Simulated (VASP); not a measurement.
All values below come from PBE GGA with D4 dispersion, VASP's PBE PAW potentials (set 64) (plane waves; VASP 6.6.1).

A VASP calculation is set up with these files.

INCAR:
```
! general
SYSTEM = AlB2
PREC   = Accurate
ENCUT  = 520
LREAL  = .FALSE.
LASPH  = .TRUE.

! electronic loop
EDIFF  = 1E-7
NELM   = 100
ALGO   = Normal

! smearing
ISMEAR = 1
SIGMA  = 0.1

! functional
GGA    = PE
IVDW   = 13

! ions
IBRION = 2
NSW    = 30
ISIF   = 4
EDIFFG = -0.01

! output
LWAVE  = .FALSE.
LCHARG = .FALSE.
```

### POSCAR
```
AlB2
1.0
  1.4897913078  -2.5803937864   0.0000000000
  1.4897913078   2.5803937864   0.0000000000
  0.0000000000   0.0000000000   3.2393890220
Al B
1 2
Cart
  2.9795826156   0.0000000000   0.0000000000
  1.4897913078   0.8601329824   1.6196945110
  1.4897913078  -0.8601329824   1.6196945110
```

KPOINTS:
```
Automatic mesh
0
Gamma
12 12 9
0 0 0
```

POTCAR, in this order: Al B (PBE.64 set). Program: vasp_std.

What VASP printed:

File OSZICAR:
```
       N       E                     dE             d eps       ncg     rms          rms(c)
DAV:   1     0.670071566242E+01    0.67007E+01   -0.40046E+03  1608   0.879E+02
DAV:   2    -0.185346529246E+02   -0.25235E+02   -0.23852E+02  2176   0.126E+02
DAV:   3    -0.188684747734E+02   -0.33382E+00   -0.30705E+00  2024   0.163E+01
DAV:   4    -0.188698619261E+02   -0.13872E-02   -0.13871E-02  2344   0.779E-01
DAV:   5    -0.188698626313E+02   -0.70525E-06   -0.70418E-06  2144   0.146E-02    0.565E+00
DAV:   6    -0.174764533600E+02    0.13934E+01   -0.30033E+00  1808   0.104E+01    0.265E+00
DAV:   7    -0.172661001472E+02    0.21035E+00   -0.10294E+00  1992   0.605E+00    0.907E-01
DAV:   8    -0.172635163861E+02    0.25838E-02   -0.17191E-02  1744   0.140E+00    0.202E-01
DAV:   9    -0.172631857949E+02    0.33059E-03   -0.19019E-03  2096   0.274E-01    0.791E-02
DAV:  10    -0.172631904674E+02   -0.46725E-05   -0.34782E-05  2040   0.585E-02    0.251E-02
DAV:  11    -0.172631911622E+02   -0.69479E-06   -0.12362E-06  2152   0.121E-02    0.430E-03
DAV:  12    -0.172631910937E+02    0.68544E-07   -0.24279E-08  1616   0.138E-03
   1 F= -.18281577E+02 E0= -.18281536E+02  d E =-.182816E+02
       N       E                     dE             d eps       ncg     rms          rms(c)
DAV:   1    -0.172632762426E+02   -0.85080E-04   -0.89915E-04  2184   0.265E-01    0.196E-02
DAV:   2    -0.172632560337E+02    0.20209E-04   -0.50658E-05  1976   0.496E-02    0.921E-03
DAV:   3    -0.172632528491E+02    0.31845E-05   -0.16331E-05  1992   0.252E-02    0.290E-03
DAV:   4    -0.172632528952E+02   -0.46036E-07   -0.45064E-07  1888   0.593E-03
   2 F= -.18281592E+02 E0= -.18281567E+02  d E =-.146768E-04
       N       E                     dE             d eps       ncg     rms          rms(c)
DAV:   1    -0.172632461623E+02    0.66869E-05   -0.12219E-04  2168   0.972E-02    0.710E-03
DAV:   2    -0.172632434234E+02    0.27388E-05   -0.68775E-06  1984   0.184E-02    0.341E-03
DAV:   3    -0.172632429103E+02    0.51313E-06   -0.22311E-06  1992   0.932E-03    0.107E-03
DAV:   4    -0.172632428455E+02    0.64761E-07   -0.59261E-08  1192   0.219E-03
   3 F= -.18281599E+02 E0= -.18281569E+02  d E =-.218648E-04
```

OUTCAR:
```
------------------------ aborting loop because EDIFF is reached ----------------------------------------
  Edisp (eV):   -1.01836
  FORCE on cell =-STRESS in cart. coord.  units (eV):
  Direction    XX          YY          ZZ          XY          YZ          ZX
  --------------------------------------------------------------------------------------
  Total       0.02106     0.02106     0.02058     0.00000    -0.00000    -0.00000
  in kB       1.35446     1.35446     1.32391     0.00000    -0.00000    -0.00000
  external pressure =        1.34 kB  Pullay stress =        0.00 kB
  volume of cell :       24.91
      direct lattice vectors                 reciprocal lattice vectors
     1.489388539 -2.579696171  0.000000000     0.335708236 -0.193821275 -0.000000000
     1.489388539  2.579696171 -0.000000000     0.335708236  0.193821275 -0.000000000
     0.000000000  0.000000000  3.241141285     0.000000000  0.000000000  0.308533295
 POSITION                                       TOTAL-FORCE (eV/Angst)
 -----------------------------------------------------------------------------------
      0.00000      0.00000      3.24114         0.000000     -0.000000      0.000000
      1.48939      0.85990      1.62057        -0.000000      0.000000     -0.000000
      1.48939     -0.85990      1.62057         0.000000     -0.000000      0.000000
 -----------------------------------------------------------------------------------
    total drift:                                0.000000     -0.000000      0.000000
  FREE ENERGIE OF THE ION-ELECTRON SYSTEM (eV)
  ---------------------------------------------------
  free  energy   TOTEN  =       -18.2815988225 eV

  energy  without entropy=      -18.2815079867  energy(sigma->0) =      -18.28156854

 reached required accuracy - stopping structural energy minimisation
```
(Selected blocks of OUTCAR.)

### CONTCAR
```
AlB2
   1.00000000000000
     1.4893885393344548   -2.5796961711815625    0.0000000000000000
     1.4893885393344548    2.5796961711815625   -0.0000000000000000
     0.0000000000000000    0.0000000000000000    3.2411412847946885
  Al              B
     1     2
Direct
     0.0000000000000000    0.0000000000000000    1.0000000000000000
     0.3333330000000032    0.6666669999999968    0.5000000000000000
     0.6666669999999968    0.3333330000000032    0.5000000000000000
```

The compound is AlB2 in the AlB2 type structure. This run relaxes it. Symmetry was kept, so distortions that lower it aren't found. The electron count is odd and the run is not spin-polarised, which forces a metal.
